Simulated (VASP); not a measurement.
All values below come from HSE06 screened hybrid, VASP's PBE PAW potentials (set 64) (plane waves; VASP).

VASP ran on this input.

POSCAR:
```
Ga32As31Se
1.0
 11.5222104216   0.0000000000   0.0000000000
  0.0000000000  11.5222104216   0.0000000000
  0.0000000000   0.0000000000  11.5222104216
Ga As Se
32 31 1
direct
  0.4997077953   0.9998319803   0.0002495185
  0.7495456818   0.2502388813   0.9993584368
  0.7496586195   0.9989984229   0.2503450477
  0.0001270755   0.9997995445   0.9999089829
  0.2500860925   0.2497771625   0.0003099957
  0.5001889453   0.4994134685   0.9994642490
  0.7503117390   0.7500796326   0.0001150140
  0.2495819478   0.9995169066   0.2496166439
  0.4951105841   0.2448954133   0.2458434275
  0.7547195276   0.5046973304   0.2454635240
  0.5003210899   0.9986941691   0.5000688554
  0.7553074453   0.2448299743   0.5055872322
  0.7503830611   0.9995043609   0.7505873289
  0.0000911455   0.5003101843   0.0001494609
  0.2498181399   0.7500983456   0.9999114607
  0.0009452636   0.2502634177   0.2504333266
  0.2492384897   0.4996006143   0.2503322679
  0.5002691199   0.7507312429   0.2505742031
  0.0001597698   0.9996202187   0.5003879692
  0.2487376272   0.2501635659   0.4999234853
  0.4947010375   0.5049593409   0.5057687366
  0.7497279176   0.7510156147   0.4997259223
  0.2498417468   0.9997519685   0.7502796870
  0.5003023627   0.2500150307   0.7513957437
  0.7497462639   0.4997738915   0.7513461030
  0.0001965512   0.7501091199   0.2497518938
  0.0011196332   0.4997919602   0.4997532673
  0.2498978107   0.7500565906   0.5003158352
  0.0003930403   0.2496263114   0.7507896650
  0.2494544999   0.5004494194   0.7507093102
  0.4996436589   0.7502597900   0.7507229319
  0.0001772912   0.7501745724   0.7502321862
  0.6253750156   0.1247186232   0.1249220921
  0.8753109862   0.3744399455   0.1247402458
  0.8754414284   0.1245294362   0.3745854888
  0.1251829654   0.1250394911   0.1250141396
  0.3748459415   0.3752624989   0.1250344889
  0.6244497851   0.6252801868   0.1247411926
  0.8750262586   0.8747706236   0.1250682175
  0.3743787547   0.1242657618   0.3757811268
  0.8754089622   0.6254021170   0.3755359039
  0.6245499685   0.1243860557   0.6256970303
  0.8756711898   0.3755717113   0.6257277576
  0.8749068764   0.1249814265   0.8749870152
  0.1248289854   0.6249221761   0.1251028457
  0.3750792093   0.8750711672   0.1250994874
  0.1250104508   0.3750437846   0.3749453413
  0.3746255230   0.6252535452   0.3746918779
  0.6250136259   0.8749181271   0.3750022121
  0.1246221488   0.1248198100   0.6251959510
  0.3742713419   0.3742998887   0.6258983548
  0.6255158785   0.6255672629   0.6257011824
  0.8749900481   0.8751948189   0.6250361644
  0.3749139239   0.1248700441   0.8755109773
  0.6249681982   0.3749731707   0.8752730326
  0.8751097762   0.6250673261   0.8754396285
  0.1249779092   0.8748903344   0.3751544804
  0.1252784565   0.6250822457   0.6250426211
  0.3749018182   0.8745871028   0.6251907496
  0.1250500463   0.3749713405   0.8754482663
  0.3750441972   0.6248887573   0.8750187919
  0.6249869438   0.8750118368   0.8753576363
  0.1249982137   0.8750027358   0.8750448799
  0.6249691987   0.3750172004   0.3758711077
```

INCAR:
```
ISIF = 0
EDIFF = 1E-5   ! SCF stop (eV)
ALGO = Normal
NELECT = 260.0
SYSTEM = Ga32As31Se
PRECFOCK = Fast
GGA = PE   ! PBE
AEXX = 0.25
LCHARG = F
LREAL = Auto   ! projection in real space or not
LHFCALC = T
NELMIN = 4
ISMEAR = 0   ! Gaussian
NELM = 50   ! most electronic steps
LASPH = T   ! aspherical one-centre terms
PREC = Normal
LWAVE = F
ENCUT = 400   ! plane-wave cut-off (eV)
ISYM = 0
HFSCREEN = 0.2   ! 1/Angstrom
LMAXMIX = 4   ! l cut-off of mixed one-centre charges
SIGMA = 0.05
```

**KPOINTS**
```
Automatic
0
G
  1 1 1
0 0 0
```

POTCAR, in this order: Ga As Se (PBE.64 set). Program: vasp_gam. Read from the step before: WAVECAR.

What VASP printed:

File OUTCAR:
```
 ion  position               nearest neighbor table
   1  0.500  1.000  0.000-  46 2.49  54 2.49  62 2.49  33 2.50
   2  0.750  0.250  0.999-  55 2.48  44 2.49  33 2.50  34 2.50
   3  0.750  0.999  0.250-  49 2.48  39 2.49  33 2.50  35 2.50
   4  0.000  1.000  1.000-  63 2.49  39 2.50  44 2.50  36 2.50
   5  0.250  0.250  0.000-  36 2.49  54 2.49  37 2.49  60 2.50
   6  0.500  0.499  0.999-  55 2.48  61 2.50  37 2.50  38 2.50
   7  0.750  0.750  0.000-  39 2.49  56 2.49  62 2.49  38 2.50
   8  0.250  1.000  0.250-  46 2.49  36 2.49  57 2.49  40 2.50
   9  0.495  0.245  0.246-  40 2.47  33 2.47  37 2.47  64 2.59
  10  0.755  0.505  0.245-  41 2.47  34 2.47  38 2.47  64 2.59
  11  0.500  0.999  0.500-  49 2.48  59 2.49  42 2.50  40 2.50
  12  0.755  0.245  0.506-  43 2.47  42 2.47  35 2.47  64 2.60
  13  0.750  1.000  0.751-  44 2.49  53 2.49  62 2.49  42 2.50
  14  0.000  0.500  0.000-  45 2.49  56 2.49  60 2.49  34 2.50
  15  0.250  0.750  1.000-  63 2.49  61 2.50  45 2.50  46 2.50
  16  0.001  0.250  0.250-  47 2.48  36 2.49  35 2.50  34 2.50
  17  0.249  0.500  0.250-  47 2.48  45 2.49  37 2.50  48 2.50
  18  0.500  0.751  0.251-  49 2.48  46 2.49  48 2.50  38 2.50
  19  0.000  1.000  0.500-  53 2.49  50 2.49  57 2.49  35 2.50
  20  0.249  0.250  0.500-  47 2.49  50 2.49  51 2.50  40 2.50
  21  0.495  0.505  0.506-  51 2.47  52 2.47  48 2.47  64 2.60
  22  0.750  0.751  0.500-  49 2.48  53 2.49  41 2.50  52 2.50
  23  0.250  1.000  0.750-  63 2.49  59 2.50  50 2.50  54 2.50
  24  0.500  0.250  0.751-  55 2.48  54 2.49  42 2.50  51 2.50
...
```

OSZICAR:
```
       N       E                     dE             d eps       ncg     rms          rms(c)
DAV:   1    -0.301934429815E+03   -0.30193E+03   -0.21639E+01   330   0.124E+01    0.134E+01
DAV:   2    -0.302053372794E+03   -0.11894E+00   -0.51590E-01   363   0.114E+00    0.889E+00
DAV:   3    -0.302001327659E+03    0.52045E-01   -0.29110E-02   372   0.301E-01    0.521E+00
DAV:   4    -0.301982047193E+03    0.19280E-01   -0.13622E-02   363   0.192E-01    0.295E+00
DAV:   5    -0.301975999977E+03    0.60472E-02   -0.41257E-03   372   0.102E-01    0.165E+00
DAV:   6    -0.301973927150E+03    0.20728E-02   -0.92513E-04   360   0.542E-02    0.923E-01
DAV:   7    -0.301973213725E+03    0.71342E-03   -0.28706E-04   351   0.326E-02    0.509E-01
DAV:   8    -0.301972988323E+03    0.22540E-03   -0.10442E-04   351   0.201E-02    0.277E-01
DAV:   9    -0.301972924880E+03    0.63443E-04   -0.33938E-05   288   0.119E-02    0.150E-01
DAV:  10    -0.301972911211E+03    0.13669E-04   -0.12052E-05   171   0.747E-03    0.818E-02
DAV:  11    -0.301972911263E+03   -0.51489E-07   -0.49060E-06   171   0.457E-03
   1 F= -.30197291E+03 E0= -.30197290E+03  d E =-.174218E-04
```

**OUTCAR**
```
------------------------ aborting loop because EDIFF is reached ----------------------------------------
  volume of cell :     1529.70
      direct lattice vectors                 reciprocal lattice vectors
    11.522210422  0.000000000  0.000000000     0.086788903  0.000000000  0.000000000
     0.000000000 11.522210422  0.000000000     0.000000000  0.086788903  0.000000000
     0.000000000  0.000000000 11.522210422     0.000000000  0.000000000  0.086788903
  FREE ENERGIE OF THE ION-ELECTRON SYSTEM (eV)
  ---------------------------------------------------
  free  energy   TOTEN  =      -301.9729112629 eV

  energy  without entropy=     -301.9728938412  energy(sigma->0) =     -301.97290255

  exchange ACFDT corr.  =         0.00000000  see jH, gK, PRB 81, 115126
```
(Selected blocks of OUTCAR.)

The cell is charged, with a uniform compensating background. The supercell is sampled at Γ alone, which is coarse: total energies, pressure and levels can be off, energies of defects by several tenths of an eV.

The cell is a supercell with a defect, built from GaAs (zinc blende): Se_As, charge -3. Se on an As site is a donor, so the electrons added here fill states of the conduction band, and the energy isn't that of a charge state bound to the defect. The cell's shape comes from a PBE relaxation. The run is not spin-polarised, so no state with unpaired spins was tried.
